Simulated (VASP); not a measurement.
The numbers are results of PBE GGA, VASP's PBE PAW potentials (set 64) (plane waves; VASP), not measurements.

A VASP calculation is set up with these files.

File POSCAR:
```
In33P31
1
   11.9995217336     0.0000000000     0.0000000000
    0.0000000000    11.9995217336    -0.0000000000
   -0.0000000000    -0.0000000000    11.9995217336
In P
33 31
Direct
  0.5000000000   0.0000000000   0.0000000000
  0.7500000000   0.2500000000   0.0000000000
  0.7500000000   0.0000000000   0.2500000000
  0.0000000000   0.0000000000   0.0000000000
  0.2500000000   0.2500000000   0.0000000000
  0.5000000000   0.5000000000   0.0000000000
  0.7500000000   0.7500000000   0.0000000000
  0.2500000000   0.0000000000   0.2500000000
  0.5017240000   0.2541880000   0.2511650000
  0.6208970000   0.3719300000   0.3762380000
  0.7457810000   0.4963570000   0.2505820000
  0.5000000000   0.0000000000   0.5000000000
  0.7463780000   0.2481440000   0.4964710000
  0.7500000000   0.0000000000   0.7500000000
  0.0000000000   0.5000000000   0.0000000000
  0.2500000000   0.7500000000   0.0000000000
  0.0000000000   0.2500000000   0.2500000000
  0.2500000000   0.5000000000   0.2500000000
  0.5000000000   0.7500000000   0.2500000000
  0.0000000000   0.0000000000   0.5000000000
  0.2500000000   0.2500000000   0.5000000000
  0.4982190000   0.5003390000   0.4967140000
  0.7500000000   0.7500000000   0.5000000000
  0.2500000000   0.0000000000   0.7500000000
  0.5000000000   0.2500000000   0.7500000000
  0.7500000000   0.5000000000   0.7500000000
  0.0000000000   0.7500000000   0.2500000000
  0.0000000000   0.5000000000   0.5000000000
  0.2500000000   0.7500000000   0.5000000000
  0.0000000000   0.2500000000   0.7500000000
  0.2500000000   0.5000000000   0.7500000000
  0.5000000000   0.7500000000   0.7500000000
  0.0000000000   0.7500000000   0.7500000000
  0.6250000000   0.1250000000   0.1250000000
  0.8750000000   0.3750000000   0.1250000000
  0.8750000000   0.1250000000   0.3750000000
  0.1250000000   0.1250000000   0.1250000000
  0.3750000000   0.3750000000   0.1250000000
  0.6250000000   0.6250000000   0.1250000000
  0.8750000000   0.8750000000   0.1250000000
  0.3750000000   0.1250000000   0.3750000000
  0.8750000000   0.6250000000   0.3750000000
  0.6250000000   0.1250000000   0.6250000000
  0.8750000000   0.3750000000   0.6250000000
  0.8750000000   0.1250000000   0.8750000000
  0.1250000000   0.6250000000   0.1250000000
  0.3750000000   0.8750000000   0.1250000000
  0.1250000000   0.3750000000   0.3750000000
  0.3750000000   0.6250000000   0.3750000000
  0.6250000000   0.8750000000   0.3750000000
  0.1250000000   0.1250000000   0.6250000000
  0.3750000000   0.3750000000   0.6250000000
  0.6250000000   0.6250000000   0.6250000000
  0.8750000000   0.8750000000   0.6250000000
  0.3750000000   0.1250000000   0.8750000000
  0.6250000000   0.3750000000   0.8750000000
  0.8750000000   0.6250000000   0.8750000000
  0.1250000000   0.8750000000   0.3750000000
  0.1250000000   0.6250000000   0.6250000000
  0.3750000000   0.8750000000   0.6250000000
  0.1250000000   0.3750000000   0.8750000000
  0.3750000000   0.6250000000   0.8750000000
  0.6250000000   0.8750000000   0.8750000000
  0.1250000000   0.8750000000   0.8750000000
```

KPOINTS:
```
K-points
0
gamma
1 1 1
0 0 0
```

INCAR:
```
# general
SYSTEM  = In33P31
PREC    = Normal
ENCUT   = 400
LREAL   = Auto
LASPH   = .TRUE.
ISYM    = 0
NELECT  = 253.0

# electronic loop
EDIFF   = 1E-5
NELM    = 100
NELMIN  = 4
ALGO    = Fast
LMAXMIX = 4

# smearing
ISMEAR  = 0
SIGMA   = 0.05

# functional
GGA     = PE

# spin
ISPIN   = 2
MAGMOM  = 64*0.0156
NUPDOWN = 1

# ions
IBRION  = 2
NSW     = 60
ISIF    = 2
EDIFFG  = -0.03

# output
LWAVE   = .TRUE.
LCHARG  = .FALSE.
LORBIT  = 10
```

POTCAR, in this order: In P (PBE.64 set). Program: vasp_gam.

Output of the run:

**OSZICAR**
```
...
RMM:   5    -0.261917253595E+03    0.12937E-03   -0.73175E-04   640   0.589E-02    0.470E-02
RMM:   6    -0.261917285451E+03   -0.31855E-04   -0.38768E-04   638   0.352E-02    0.210E-02
RMM:   7    -0.261917273032E+03    0.12419E-04   -0.58177E-05   563   0.160E-02    0.148E-02
RMM:   8    -0.261917277595E+03   -0.45626E-05   -0.94961E-05   591   0.135E-02
   7 F= -.26191728E+03 E0= -.26190902E+03  d E =-.152576E+00  mag=     1.0000
       N       E                     dE             d eps       ncg     rms          rms(c)
DAV:   1    -0.261936823142E+03   -0.19550E-01   -0.12994E+00   650   0.196E+00    0.657E-01
RMM:   2    -0.261943946552E+03   -0.71234E-02   -0.92355E-02   636   0.627E-01    0.157E-01
RMM:   3    -0.261945598251E+03   -0.16517E-02   -0.17297E-02   659   0.292E-01    0.134E-01
RMM:   4    -0.261945773002E+03   -0.17475E-03   -0.31311E-03   684   0.128E-01    0.127E-01
RMM:   5    -0.261945594481E+03    0.17852E-03   -0.82532E-04   641   0.639E-02    0.565E-02
RMM:   6    -0.261945652124E+03   -0.57643E-04   -0.64934E-04   639   0.422E-02    0.294E-02
RMM:   7    -0.261945620979E+03    0.31145E-04   -0.79404E-05   610   0.191E-02    0.189E-02
RMM:   8    -0.261945621197E+03   -0.21863E-06   -0.21261E-04   629   0.194E-02    0.122E-02
RMM:   9    -0.261945612331E+03    0.88669E-05   -0.35328E-05   476   0.112E-02
   8 F= -.26194561E+03 E0= -.26193730E+03  d E =-.283347E-01  mag=     1.0000
       N       E                     dE             d eps       ncg     rms          rms(c)
DAV:   1    -0.261947374068E+03   -0.17529E-02   -0.36638E-01   721   0.104E+00    0.347E-01
RMM:   2    -0.261949416360E+03   -0.20423E-02   -0.26118E-02   636   0.333E-01    0.828E-02
RMM:   3    -0.261949898860E+03   -0.48250E-03   -0.49999E-03   665   0.155E-01    0.730E-02
RMM:   4    -0.261949942245E+03   -0.43385E-04   -0.84101E-04   680   0.669E-02    0.669E-02
RMM:   5    -0.261949889690E+03    0.52555E-04   -0.26051E-04   641   0.346E-02    0.276E-02
RMM:   6    -0.261949910609E+03   -0.20919E-04   -0.18534E-04   628   0.225E-02    0.175E-02
RMM:   7    -0.261949900635E+03    0.99744E-05   -0.21859E-05   396   0.100E-02
   9 F= -.26194990E+03 E0= -.26194116E+03  d E =-.326230E-01  mag=     1.0000
       N       E                     dE             d eps       ncg     rms          rms(c)
DAV:   1    -0.261958961405E+03   -0.90508E-02   -0.45773E-01   668   0.117E+00    0.397E-01
RMM:   2    -0.261961199420E+03   -0.22380E-02   -0.32849E-02   636   0.375E-01    0.968E-02
RMM:   3    -0.261961767514E+03   -0.56809E-03   -0.61244E-03   660   0.174E-01    0.831E-02
RMM:   4    -0.261961825437E+03   -0.57923E-04   -0.11072E-03   690   0.763E-02    0.773E-02
RMM:   5    -0.261961766155E+03    0.59282E-04   -0.23437E-04   642   0.360E-02    0.481E-02
RMM:   6    -0.261961771798E+03   -0.56430E-05   -0.31655E-04   638   0.275E-02    0.148E-02
RMM:   7    -0.261961765272E+03    0.65265E-05   -0.35884E-05   461   0.131E-02
  10 F= -.26196177E+03 E0= -.26195198E+03  d E =-.118646E-01  mag=     1.0000
       N       E                     dE             d eps       ncg     rms          rms(c)
DAV:   1    -0.261963129680E+03   -0.13579E-02   -0.29384E-01   689   0.945E-01    0.321E-01
RMM:   2    -0.261964624108E+03   -0.14944E-02   -0.21621E-02   636   0.304E-01    0.790E-02
RMM:   3    -0.261964998530E+03   -0.37442E-03   -0.39829E-03   659   0.141E-01    0.682E-02
RMM:   4    -0.261965037266E+03   -0.38736E-04   -0.73429E-04   693   0.621E-02    0.639E-02
RMM:   5    -0.261965000382E+03    0.36884E-04   -0.14568E-04   639   0.288E-02    0.426E-02
RMM:   6    -0.261965000542E+03   -0.16035E-06   -0.22663E-04   636   0.229E-02    0.122E-02
RMM:   7    -0.261964997183E+03    0.33594E-05   -0.25254E-05   433   0.111E-02
  11 F= -.26196500E+03 E0= -.26195428E+03  d E =-.150965E-01  mag=     1.0000
       N       E                     dE             d eps       ncg     rms          rms(c)
DAV:   1    -0.261968135399E+03   -0.31349E-02   -0.17362E-01   696   0.738E-01    0.273E-01
RMM:   2    -0.261969001417E+03   -0.86602E-03   -0.13256E-02   636   0.231E-01    0.738E-02
RMM:   3    -0.261969231599E+03   -0.23018E-03   -0.26960E-03   691   0.107E-01    0.540E-02
RMM:   4    -0.261969230316E+03    0.12825E-05   -0.34130E-04   659   0.430E-02    0.416E-02
RMM:   5    -0.261969208101E+03    0.22215E-04   -0.17161E-04   638   0.254E-02    0.159E-02
RMM:   6    -0.261969213298E+03   -0.51966E-05   -0.49929E-05   517   0.140E-02
  12 F= -.26196921E+03 E0= -.26195769E+03  d E =-.421611E-02  mag=     1.0000
       N       E                     dE             d eps       ncg     rms          rms(c)
DAV:   1    -0.261969245151E+03   -0.37050E-04   -0.32784E-03   728   0.102E-01    0.393E-02
RMM:   2    -0.261969262909E+03   -0.17758E-04   -0.29283E-04   636   0.335E-02    0.114E-02
RMM:   3    -0.261969269424E+03   -0.65155E-05   -0.66347E-05   582   0.163E-02    0.857E-03
RMM:   4    -0.261969269693E+03   -0.26888E-06   -0.85554E-06   382   0.672E-03
  13 F= -.26196927E+03 E0= -.26195763E+03  d E =-.427251E-02  mag=     1.0000
       N       E                     dE             d eps       ncg     rms          rms(c)
DAV:   1    -0.261969983754E+03   -0.71433E-03   -0.89499E-02   664   0.529E-01    0.171E-01
RMM:   2    -0.261970464158E+03   -0.48040E-03   -0.61381E-03   636   0.165E-01    0.386E-02
RMM:   3    -0.261970580985E+03   -0.11683E-03   -0.12469E-03   668   0.778E-02    0.392E-02
RMM:   4    -0.261970587951E+03   -0.69659E-05   -0.19488E-04   675   0.330E-02    0.332E-02
RMM:   5    -0.261970578182E+03    0.97686E-05   -0.85529E-05   637   0.183E-02
  14 F= -.26197058E+03 E0= -.26195891E+03  d E =-.130849E-02  mag=     1.0000
       N       E                     dE             d eps       ncg     rms          rms(c)
DAV:   1    -0.261970503914E+03    0.84037E-04   -0.15630E-02   728   0.222E-01    0.753E-02
RMM:   2    -0.261970587445E+03   -0.83531E-04   -0.11381E-03   636   0.704E-02    0.178E-02
RMM:   3    -0.261970614607E+03   -0.27162E-04   -0.27409E-04   695   0.347E-02    0.178E-02
RMM:   4    -0.261970615478E+03   -0.87048E-06   -0.32833E-05   453   0.139E-02
  15 F= -.26197062E+03 E0= -.26195894E+03  d E =-.134578E-02  mag=     1.0000
       N       E                     dE             d eps       ncg     rms          rms(c)
DAV:   1    -0.261971102977E+03   -0.48837E-03   -0.73318E-02   664   0.475E-01    0.141E-01
RMM:   2    -0.261971468255E+03   -0.36528E-03   -0.46292E-03   636   0.144E-01    0.334E-02
RMM:   3    -0.261971567150E+03   -0.98895E-04   -0.10187E-03   686   0.687E-02    0.374E-02
RMM:   4    -0.261971570684E+03   -0.35343E-05   -0.13179E-04   636   0.277E-02    0.305E-02
RMM:   5    -0.261971564095E+03    0.65888E-05   -0.77261E-05   619   0.167E-02
  16 F= -.26197156E+03 E0= -.26195990E+03  d E =-.948618E-03  mag=     1.0000
       N       E                     dE             d eps       ncg     rms          rms(c)
DAV:   1    -0.261971534888E+03    0.35795E-04   -0.19185E-02   728   0.243E-01    0.763E-02
RMM:   2    -0.261971630105E+03   -0.95216E-04   -0.12812E-03   636   0.750E-02    0.181E-02
RMM:   3    -0.261971662607E+03   -0.32503E-04   -0.32130E-04   702   0.371E-02    0.192E-02
RMM:   4    -0.261971663346E+03   -0.73841E-06   -0.35170E-05   476   0.144E-02
  17 F= -.26197166E+03 E0= -.26196000E+03  d E =-.104787E-02  mag=     1.0000
       N       E                     dE             d eps       ncg     rms          rms(c)
DAV:   1    -0.261972175039E+03   -0.51243E-03   -0.63445E-02   664   0.442E-01    0.152E-01
RMM:   2    -0.261972521213E+03   -0.34617E-03   -0.43829E-03   636   0.139E-01    0.367E-02
RMM:   3    -0.261972606299E+03   -0.85085E-04   -0.91732E-04   678   0.656E-02    0.327E-02
RMM:   4    -0.261972607770E+03   -0.14715E-05   -0.12469E-04   645   0.270E-02    0.257E-02
RMM:   5    -0.261972603694E+03    0.40761E-05   -0.77335E-05   616   0.163E-02
  18 F= -.26197260E+03 E0= -.26196081E+03  d E =-.940348E-03  mag=     1.0000
```

**OUTCAR**
```
------------------------ aborting loop because EDIFF is reached ----------------------------------------
  FORCE on cell =-STRESS in cart. coord.  units (eV):
  Direction    XX          YY          ZZ          XY          YZ          ZX
  --------------------------------------------------------------------------------------
  Total        6.1849786      6.2664362      6.2780606     -1.6968700     -1.3611388     -1.3271946
  in kB        5.7353110      5.8108464      5.8216256     -1.5735022     -1.2621797     -1.2307033
  external PRESSURE =       5.7892610 kB  Pullay stress =       0.0000000 kB
  volume of cell :     1727.79
      direct lattice vectors                 reciprocal lattice vectors
    11.999521734  0.000000000  0.000000000     0.083336655  0.000000000  0.000000000
     0.000000000 11.999521734  0.000000000     0.000000000  0.083336655  0.000000000
     0.000000000  0.000000000 11.999521734     0.000000000  0.000000000  0.083336655
  FREE ENERGIE OF THE ION-ELECTRON SYSTEM (eV)
  ---------------------------------------------------
  free  energy   TOTEN  =      -261.9726036942 eV

  energy  without entropy=     -261.9490075566  energy(sigma->0) =     -261.96080563

 total charge

# of ion       s       p       d       tot
------------------------------------------
    1        1.175   1.356   0.213   2.744
    2        1.177   1.361   0.216   2.755
    3        1.177   1.360   0.216   2.753
    4        1.175   1.365   0.218   2.757
    5        1.175   1.356   0.213   2.743
    6        1.177   1.361   0.216   2.755
    7        1.175   1.374   0.218   2.767
    8        1.175   1.357   0.213   2.745
    9        1.226   1.302   0.181   2.710
   10        1.368   1.014   0.053   2.435
   11        1.218   1.363   0.183   2.763
   12        1.177   1.360   0.216   2.752
   13        1.216   1.368   0.183   2.767
   14        1.174   1.374   0.218   2.766
   15        1.175   1.374   0.218   2.767
   16        1.175   1.364   0.217   2.757
   17        1.175   1.360   0.216   2.752
   18        1.177   1.360   0.216   2.753
   19        1.175   1.359   0.216   2.750
   20        1.174   1.375   0.219   2.768
   21        1.177   1.359   0.216   2.752
   22        1.216   1.368   0.183   2.768
   23        1.176   1.362   0.216   2.755
   24        1.175   1.364   0.217   2.757
   25        1.176   1.361   0.217   2.753
   26        1.176   1.362   0.216   2.755
   27        1.175   1.356   0.214   2.745
   28        1.176   1.361   0.216   2.753
   29        1.174   1.374   0.218   2.766
   30        1.175   1.357   0.214   2.746
   31        1.174   1.372   0.218   2.764
   32        1.175   1.357   0.214   2.746
   33        1.174   1.370   0.219   2.764
   34        1.044   1.455   0.000   2.498
   35        1.040   1.465   0.000   2.505
   36        1.040   1.466   0.000   2.505
   37        1.036   1.471   0.000   2.507
   38        1.044   1.455   0.000   2.498
   39        1.040   1.466   0.000   2.505
   40        1.036   1.471   0.000   2.508
   41        1.044   1.454   0.000   2.498
   42        1.043   1.454   0.000   2.497
   43        1.040   1.465   0.000   2.505
   44        1.043   1.455   0.000   2.497
   45        1.036   1.472   0.000   2.508
   46        1.036   1.471   0.000   2.508
   47        1.036   1.471   0.000   2.507
   48        1.036   1.475   0.000   2.512
   49        1.040   1.465   0.000   2.505
   50        1.036   1.475   0.000   2.512
   51        1.036   1.471   0.000   2.508
   52        1.040   1.465   0.000   2.504
   53        1.043   1.455   0.000   2.498
   54        1.036   1.471   0.000   2.507
   55        1.036   1.471   0.000   2.507
   56        1.036   1.476   0.000   2.512
   57        1.036   1.472   0.000   2.507
   58        1.037   1.465   0.000   2.502
   59        1.036   1.471   0.000   2.507
   60        1.036   1.472   0.000   2.508
   61        1.037   1.464   0.000   2.501
   62        1.036   1.471   0.000   2.508
   63        1.037   1.464   0.000   2.502
   64        1.037   1.472   0.000   2.509
--------------------------------------------------
tot         71.342  90.056   6.839 168.237

 magnetization (x)

# of ion       s       p       d       tot
------------------------------------------
    1       -0.007  -0.001   0.001  -0.006
    2       -0.015  -0.002   0.001  -0.015
    3       -0.015  -0.002   0.001  -0.015
    4       -0.011   0.001   0.001  -0.009
    5       -0.007  -0.001   0.001  -0.006
    6       -0.015  -0.002   0.001  -0.015
    7       -0.007   0.008   0.005   0.006
    8       -0.007  -0.001   0.001  -0.006
    9       -0.010   0.001   0.003  -0.005
   10        0.002   0.424   0.013   0.439
   11        0.005   0.105   0.017   0.127
   12       -0.015  -0.002   0.001  -0.015
   13        0.004   0.109   0.018   0.131
   14       -0.007   0.009   0.005   0.006
   15       -0.007   0.008   0.005   0.005
   16       -0.011   0.001   0.001  -0.010
   17       -0.014  -0.003   0.002  -0.015
...
```
(Selected blocks of OUTCAR.)

**CONTCAR**
```
In33P31
   1.00000000000000
    11.9995217336000000    0.0000000000000000    0.0000000000000000
     0.0000000000000000   11.9995217336000000    0.0000000000000000
     0.0000000000000000    0.0000000000000000   11.9995217336000000
  In              P
    33    31
Direct
     0.4974631963708066    0.9988092337656962    0.9982901018419732
     0.7509520431442419    0.2511376482211574    0.9969253710271871
     0.7509235769956699    0.9972633736520253    0.2510390879756999
     0.0008165536337834    0.9994767810945439    0.9994658247756407
     0.2483185385501044    0.2478582938628711    0.9983558466543325
     0.5011736926761702    0.5009884450286779    0.9969119770937692
     0.7527193383659715    0.7514677998948767    0.9981533217941644
     0.2482425921178099    0.9984120895432566    0.2477066316054030
     0.4789963266132843    0.2290747040213499    0.2284757744231791
     0.6305896898184330    0.3811020585310423    0.3829921562314482
     0.7619423668172322    0.5122507698939600    0.2324434367981859
     0.5010345093098617    0.9972491423440244    0.5008841129689925
     0.7627958638321530    0.2314548156351934    0.5129027186708002
     0.7528241930870746    0.9974497142904366    0.7523296104954529
     0.0013523714420423    0.5027818192153961    0.9983594495116230
     0.2494967427652332    0.7508332779868189    0.9994826103564227
     0.0018177272969992    0.2502658101728490    0.2503108846016280
     0.2471779247975683    0.5010543195126704    0.2511488627458991
     0.5002468357860885    0.7520319931356255    0.2501135590433874
     0.0018628499574279    0.9979099925844217    0.5027899931208981
     0.2472077166466489    0.2511756030310930    0.5007877831315815
     0.4814756785900549    0.5139084522452754    0.5134634275739940
     0.7498963734452030    0.7509730766988546    0.4997838380271304
     0.2496615380922516    0.9997275350702831    0.7508207864145585
     0.5005136155129580    0.2505588042189764    0.7514192029066061
     0.7498364412030856    0.4998621780670701    0.7506274926744935
     0.0007416581681749    0.7508229955258400    0.2483789709140677
     0.0006983670443413    0.4998095085441423    0.4998548793275044
     0.2475457182830956    0.7521470550541312    0.5026602102122233
     0.0009265069263058    0.2482932465235219    0.7509073062157116
     0.2475517799876580    0.5025710647410291    0.7522543322549586
     0.4982564529414540    0.7514051696526390    0.7511373872553131
     0.0005834363921175    0.7503840758443254    0.7504827267236899
     0.6285684013622876    0.1229369456430197    0.1226813537954940
     0.8789557362120178    0.3729740575168013    0.1210715792986812
     0.8795528274264300    0.1205085349048404    0.3730828725252009
     0.1248263663858009    0.1248557449443685    0.1248572611015183
     0.3728633545202149    0.3786460612464238    0.1227731860772879
     0.6229307342210175    0.6291710518192040    0.1208411952803889
     0.8758167597224816    0.8750653144362704    0.1243226146670244
     0.3729842582622959    0.1230402439668726    0.3781715351993138
     0.8759111993820440    0.6260698847833684    0.3757757264368597
     0.6232048178736168    0.1202064562910980    0.6297242663842143
     0.8761875761451010    0.3756255179483025    0.6261867116019657
     0.8758644820096989    0.1243546519648695    0.8751979734244079
     0.1251549605442872    0.6258213441534886    0.1244447654138800
     0.3746725976652153    0.8750834991527561    0.1247066953288610
     0.1244478623530640    0.3753909878532507    0.3751964415315939
     0.3704940066026487    0.6298799627938556    0.3730973832517702
     0.6253335907307479    0.8745901506047423    0.3751498723105530
     0.1253528850370128    0.1244928633483554    0.6257603997345600
     0.3704979029062706    0.3733317096352685    0.6294923925589987
     0.6258003022905322    0.6267155599023698    0.6264624899134991
     0.8752773179442103    0.8738512931001221    0.6253544163128483
     0.3749383483869838    0.1254318747462725    0.8746160796464491
     0.6253556849596569    0.3753368508109469    0.8742423972824004
     0.8751952367639205    0.6251699750787089    0.8738080449238168
     0.1247987821581284    0.8753228552692490    0.3750256490975185
     0.1239107257282504    0.6251748886829995    0.6252313528116575
     0.3743543116487331    0.8753185339907367    0.6257664339043559
     0.1245231925527382    0.3751811675963841    0.8755826318384102
     0.3744452283595834    0.6258284016638611    0.8751424989207954
     0.6250383523603570    0.8749951963640307    0.8757916063511718
     0.1250989808733482    0.8750755721830897    0.8749524977065812
```

The cell is charged, with a uniform compensating background. The supercell is sampled at Γ alone, which is coarse: total energies, pressure and levels can be off, energies of defects by several tenths of an eV.

The cell is a supercell with a defect, built from InP (zinc blende): In_P, charge +1.
